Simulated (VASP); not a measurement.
Input of a VASP 6.6.1 run:

The input POSCAR:

```
TiMnF3
1.0
    3.7787819600      0.0000000000      0.0000000000
    0.0000000000      3.7787819600      0.0000000000
    0.0000000000      0.0000000000      3.7787819600
Ti Mn F
1 1 3
Direct
    0.5000000000      0.5000000000      0.5000000000
    0.0000000000      0.0000000000      0.0000000000
    0.5000000000      0.5000000000      0.0000000000
    0.0000000000      0.5000000000      0.5000000000
    0.5000000000      0.0000000000      0.5000000000
```

File INCAR.step1:

```
SYSTEM = TiMnF3
ALGO = Normal ; EDIFF = 1E-4
ENCUT = 520 ; GGA = PE
ISMEAR = -5 ; LASPH = .True.
LCHARG = .False. ; LMAXMIX = 4
LREAL = .False. ; LWAVE = .True.
NELM = 100 ; PREC = Accurate
SIGMA = 0.0421
```

Contents of INCAR.step2:

```
SYSTEM = TiMnF3
ALGO = Normal ; EDIFF = 1E-6
ENCUT = 520 ; ISIF = 2
ISMEAR = 1 ; ISTART = 1
LASPH = .True. ; LCHARG = .False.
LMAXMIX = 4 ; LMIXTAU = .True.
LORBIT = 10 ; LREAL = .False.
LWAVE = .False. ; METAGGA = R2SCAN
NELM = 100 ; PREC = Accurate
SIGMA = 0.0421
```

KPOINTS

```
k-points
0
Gamma
  7 7 7
  0 0 0
```

Potentials or basis: VASP PAW PBE potentials, release 64 (Ti_sv, Mn_pv, F).

Run with:

```bash
$ cat potpaw_PBE.64/Ti_sv/POTCAR potpaw_PBE.64/Mn_pv/POTCAR potpaw_PBE.64/F/POTCAR > POTCAR
$ cp INCAR.step1 INCAR
$ mpirun -np 1 vasp_std > vasp.out
$ cp INCAR.step2 INCAR
$ mpirun -np 1 vasp_std > vasp.out
```

Problem. What does it give for the pressure?

Solution. 26.2 GPa.

Problem. Estimate the band gap on the k mesh.

Solution. None (metal or under the smearing width).

Caveat: so large a pressure means that the cell lies far from this level's equilibrium, or that cutoff or potentials fall short; the potentials were made for another functional, which shifts forces and pressure; the run has no spin polarisation; semilocal functionals often make such compounds metallic where correlation or magnetic order opens a gap, which also shifts bond lengths. With open d or f shells a metallic result of r2SCAN can be an artefact of self-interaction; +U or a hybrid may open a gap.

Cost: the r2SCAN single point behind this (5 atoms in its input) took 2 min of wall time on one MPI rank of AMD EPYC 9R14 (Zen 4). The host was shared with other jobs, which can slow a run.
